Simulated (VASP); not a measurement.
All values below come from PBE GGA, VASP's PBE PAW potentials (set 64) (plane waves; VASP 6.6.1).

VASP input:

File KPOINTS:
```
K-points
0
G
  4 4 4
0 0 0
```

INCAR:
```
ENCUT = 500
LASPH = T
LCHARG = F
SYSTEM = Mg2Sn
ISMEAR = 0
GGA = PE
PREC = Normal
SIGMA = 0.01   # width (eV)
NELM = 100   # most electronic steps
EDIFF = 1E-8   # SCF stop (eV)
LWAVE = T
LREAL = F   # projection in real space or not
ALGO = Normal   # blocked Davidson
```

POSCAR:
```
Mg2Sn
4.7800420
  0.0000000000   0.7071067576   0.7071067576
  0.7071067576   0.0000000000   0.7071067576
  0.7071067576   0.7071067576   0.0000000000
Mg Sn
2 1
Cart
  0.3535533788   0.3535533788   0.3535533788
  1.0606601365   1.0606601365   1.0606601365
  0.0000000000   0.0000000000   0.0000000000
```

POTCAR, in this order: Mg_sv_GW Sn_d_GW (PBE.64 set). Program: vasp_std.

Unless said otherwise, spin-orbit coupling is left out, though it shifts the bands of the heavy elements here.

What does the run give for the energy per atom (σ→0), band gap (on the k-mesh)?

| Property | Result |
|---|---|
| energy per atom (σ→0) | -11.843 eV/atom |
| band gap (on the k-mesh) | none (metal, semimetal or under 0.01 eV) |

### OSZICAR
```
...
DAV:   9    -0.355282524519E+02   -0.23355E-02   -0.26886E-03   431   0.632E-01    0.170E-01
DAV:  10    -0.355286776784E+02   -0.42523E-03   -0.65200E-04   550   0.629E-01    0.236E-02
DAV:  11    -0.355287128300E+02   -0.35152E-04   -0.10829E-04   438   0.141E-01    0.146E-02
DAV:  12    -0.355287148036E+02   -0.19736E-05   -0.32933E-05   622   0.710E-02    0.101E-02
DAV:  13    -0.355287155366E+02   -0.73302E-06   -0.77283E-07   310   0.762E-03    0.285E-03
DAV:  14    -0.355287153091E+02    0.22747E-06   -0.47313E-07   343   0.532E-03    0.253E-03
DAV:  15    -0.355287153181E+02   -0.89876E-08   -0.20123E-08   324   0.389E-03
   1 F= -.35528715E+02 E0= -.35528715E+02  d E =-.779381E-26
```

The compound is Mg2Sn in the antifluorite structure. The cell was not relaxed at this level. The k-mesh is coarse (spacing up to 0.40 per Å, 2π included), so the numbers may not be converged in it.
